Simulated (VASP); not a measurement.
Calculation: PBE GGA, VASP's PBE PAW potentials (set 64) (plane waves; VASP).

The input files of a VASP run:

INCAR:
```
SYSTEM = TiCo
PREC = Accurate
ENCUT = 400
EDIFF = 1E-6
NELM = 100
ALGO = Normal
LREAL = .FALSE.
LASPH = .TRUE.
ISMEAR = 1
SIGMA = 0.1
GGA = PE
LMAXMIX = 4
ISPIN = 2
LORBIT = 10
LWAVE = .FALSE.
LCHARG = .FALSE.
IBRION = 2
ISIF = 3
NSW = 60
EDIFFG = -0.01
```

### KPOINTS
```
Automatic mesh
0
Gamma
11 11 11
0 0 0
```

POSCAR:
```
TiCo
1
    2.9861100000     0.0000000000     0.0000000000
    0.0000000000     2.9861100000     0.0000000000
    0.0000000000     0.0000000000     2.9861100000
Ti Co
1 1
Direct
  0.0000000000   0.0000000000   0.0000000000
  0.5000000000   0.5000000000   0.5000000000
```

POTCAR, in this order: Ti_sv Co (PBE.64 set). Program: vasp_std. The INCAR's line for the spin-polarised start is left out here.

The resulting files:

File OSZICAR:
```
       N       E                     dE             d eps       ncg     rms          rms(c)
DAV:   1     0.135944293160E+03    0.13594E+03   -0.89318E+03  3376   0.146E+03
DAV:   2    -0.103230716585E+02   -0.14627E+03   -0.14327E+03  3486   0.360E+02
DAV:   3    -0.176985304471E+02   -0.73755E+01   -0.73130E+01  4976   0.905E+01
DAV:   4    -0.178869113213E+02   -0.18838E+00   -0.18806E+00  4114   0.123E+01
DAV:   5    -0.178931263131E+02   -0.62150E-02   -0.62148E-02  4725   0.200E+00    0.136E+01
DAV:   6    -0.165716151312E+02    0.13215E+01   -0.16583E+01  3849   0.602E+01    0.103E+01
DAV:   7    -0.173349446779E+02   -0.76333E+00   -0.20588E+01  4711   0.497E+01    0.171E+01
DAV:   8    -0.156346287168E+02    0.17003E+01   -0.93697E+00  4994   0.315E+01    0.173E+00
DAV:   9    -0.156485509642E+02   -0.13922E-01   -0.27323E-01  5007   0.545E+00    0.213E+00
DAV:  10    -0.156496271113E+02   -0.10761E-02   -0.38747E-02  3963   0.242E+00    0.144E+00
DAV:  11    -0.156564421786E+02   -0.68151E-02   -0.46581E-02  4763   0.256E+00    0.996E-01
DAV:  12    -0.156639385867E+02   -0.74964E-02   -0.49426E-02  4876   0.247E+00    0.548E-01
DAV:  13    -0.156646822598E+02   -0.74367E-03   -0.81834E-03  4515   0.100E+00    0.396E-01
DAV:  14    -0.156642207829E+02    0.46148E-03   -0.49152E-03  4938   0.839E-01    0.125E-01
DAV:  15    -0.156643260134E+02   -0.10523E-03   -0.10461E-03  4757   0.390E-01    0.105E-01
DAV:  16    -0.156642987701E+02    0.27243E-04   -0.19234E-04  5031   0.160E-01    0.134E-02
DAV:  17    -0.156642994705E+02   -0.70039E-06   -0.83034E-06  4051   0.307E-02
   1 F= -.15664299E+02 E0= -.15664319E+02  d E =-.156643E+02  mag=     0.8963
       N       E                     dE             d eps       ncg     rms          rms(c)
DAV:   1    -0.157099438019E+02   -0.45645E-01   -0.95451E-01  3717   0.144E+01    0.192E+00
DAV:   2    -0.157708998483E+02   -0.60956E-01   -0.88110E-01  3665   0.125E+01    0.385E+00
DAV:   3    -0.156670096727E+02    0.10389E+00   -0.58401E-01  4680   0.970E+00    0.772E-01
DAV:   4    -0.156635748356E+02    0.34348E-02   -0.16749E-02  4758   0.129E+00    0.292E-01
DAV:   5    -0.156638639887E+02   -0.28915E-03   -0.17669E-03  4669   0.268E-01    0.199E-01
DAV:   6    -0.156640122232E+02   -0.14823E-03   -0.32065E-04  5339   0.113E-01    0.154E-01
DAV:   7    -0.156642448303E+02   -0.23261E-03   -0.66689E-04  4835   0.218E-01    0.428E-02
DAV:   8    -0.156642742354E+02   -0.29405E-04   -0.17870E-04  5402   0.838E-02    0.109E-02
DAV:   9    -0.156642750999E+02   -0.86448E-06   -0.41339E-06  2967   0.182E-02
   2 F= -.15664275E+02 E0= -.15664225E+02  d E =0.243706E-04  mag=     0.8921
       N       E                     dE             d eps       ncg     rms          rms(c)
DAV:   1    -0.156778506776E+02   -0.13576E-01   -0.27433E-01  3717   0.781E+00    0.103E+00
DAV:   2    -0.156962855017E+02   -0.18435E-01   -0.26687E-01  3779   0.678E+00    0.200E+00
DAV:   3    -0.156655628315E+02    0.30723E-01   -0.18299E-01  4830   0.538E+00    0.378E-01
DAV:   4    -0.156646456429E+02    0.91719E-03   -0.45260E-03  4605   0.655E-01    0.151E-01
DAV:   5    -0.156646825397E+02   -0.36897E-04   -0.60256E-04  5090   0.171E-01    0.886E-02
DAV:   6    -0.156647354989E+02   -0.52959E-04   -0.82462E-05  4951   0.502E-02    0.693E-02
DAV:   7    -0.156648047977E+02   -0.69299E-04   -0.14356E-04  5179   0.735E-02    0.269E-02
DAV:   8    -0.156648099665E+02   -0.51689E-05   -0.51427E-05  5274   0.495E-02    0.738E-03
DAV:   9    -0.156648102079E+02   -0.24136E-06   -0.12593E-06  2337   0.109E-02
   3 F= -.15664810E+02 E0= -.15664802E+02  d E =-.510737E-03  mag=     0.8945
```

**OUTCAR**
```
------------------------ aborting loop because EDIFF is reached ----------------------------------------
  FORCE on cell =-STRESS in cart. coord.  units (eV):
  Direction    XX          YY          ZZ          XY          YZ          ZX
  --------------------------------------------------------------------------------------
  Total        0.0096741      0.0096741      0.0096741     -0.0000000     -0.0000000      0.0000000
  in kB        0.5854532      0.5854532      0.5854532     -0.0000000     -0.0000000      0.0000000
  external PRESSURE =       0.5854532 kB  Pullay stress =       0.0000000 kB
  volume of cell :       26.47
      direct lattice vectors                 reciprocal lattice vectors
     2.980413099  0.000000000 -0.000000000     0.335523958 -0.000000000  0.000000000
     0.000000000  2.980413099  0.000000000    -0.000000000  0.335523958 -0.000000000
    -0.000000000  0.000000000  2.980413099     0.000000000 -0.000000000  0.335523958
 POSITION                                       TOTAL-FORCE (eV/Angst)
 -----------------------------------------------------------------------------------
      0.00000      0.00000      0.00000        -0.000000      0.000000      0.000000
      1.49021      1.49021      1.49021         0.000000     -0.000000      0.000000
 -----------------------------------------------------------------------------------
    total drift:                               -0.000000      0.000000      0.000000
  FREE ENERGIE OF THE ION-ELECTRON SYSTEM (eV)
  ---------------------------------------------------
  free  energy   TOTEN  =       -15.6648102079 eV

  energy  without entropy=      -15.6647869554  energy(sigma->0) =      -15.66480246

 total charge

# of ion       s       p       d       tot
------------------------------------------
    1        2.246   6.183   1.862  10.291
    2        0.531   0.466   7.298   8.295
--------------------------------------------------
tot          2.777   6.649   9.159  18.585

 magnetization (x)

# of ion       s       p       d       tot
------------------------------------------
    1       -0.002  -0.014  -0.015  -0.030
    2        0.030  -0.005   0.953   0.977
--------------------------------------------------
tot          0.028  -0.019   0.938   0.947

 reached required accuracy - stopping structural energy minimisation
```
(Selected blocks of OUTCAR.)

CONTCAR:
```
TiCo
   1.00000000000000
     2.9804130989108732    0.0000000000000000   -0.0000000000000000
     0.0000000000000000    2.9804130989108732    0.0000000000000000
    -0.0000000000000000    0.0000000000000000    2.9804130989108732
  Ti              Co
     1     1
Direct
     0.0000000000000000    0.0000000000000000    0.0000000000000000
     0.5000000000000000    0.5000000000000000    0.5000000000000000
```

The run has a spin-polarised start.

The structure comes from a computed database's TiCo entry (Pm-3m); how it stands against other phases isn't given here. This run relaxes it. Symmetry was kept, so distortions that lower it aren't found.
